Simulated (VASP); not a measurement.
## RaSi: single point with PBEsol

The system is RaSi.

```
Ra Si
1.0
     0.00000    3.39666    3.39666
     3.39666    0.00000    3.39666
     3.39666    3.39666    0.00000
Ra Si
1 1
Direct
  0.50000 0.50000 0.50000
  0.00000 0.00000 0.00000
```

The cell comes from a database or a generator and needn't be the stable form of this composition.

```
Program             : VASP 6.6.1
Task                : single point
Functional          : PBEsol
Potentials or basis : VASP PAW PBE potentials, release 64 (Ra_sv, Si)
Cutoff              : 520 eV
k mesh              : 8 × 8 × 8
Occupations         : gaussian, width 0.05 eV
Spin                : no spin polarisation
```

| Item | Value |
| --- | --- |
| Pressure | 0.6 GPa |
| Band gap on the k mesh | none (metal or under the smearing width) |

Levels at points of the mesh, in eV from the Fermi level:
```tsv
k point	band 3	band 4	band 5	band 6	band 7	band 8	band 9	band 10	band 11	band 12
(0.00, 0.00, 0.00)	-10.83	-10.83	-6.97	0.99	0.99	0.99	2.54	2.54	2.54	3.25
(0.50, 0.00, 0.00)	-10.88	-10.88	-5.39	-2.14	-0.49	-0.49	3.75	5.20	5.47	5.47
(0.50, 0.50, 0.00)	-11.02	-11.02	-6.42	0.04	0.75	0.75	0.77	4.32	4.76	6.67
```

Wall time 16 s on 1 thread of Intel(R) Xeon(R) 6975P-C (Granite Rapids), with other jobs on the host, peak memory 0.23 GiB.

Caveat: the PAW data sets were made with another functional, which shifts forces and pressure a little; spin-orbit coupling is left out, which moves the levels of the heavy elements.
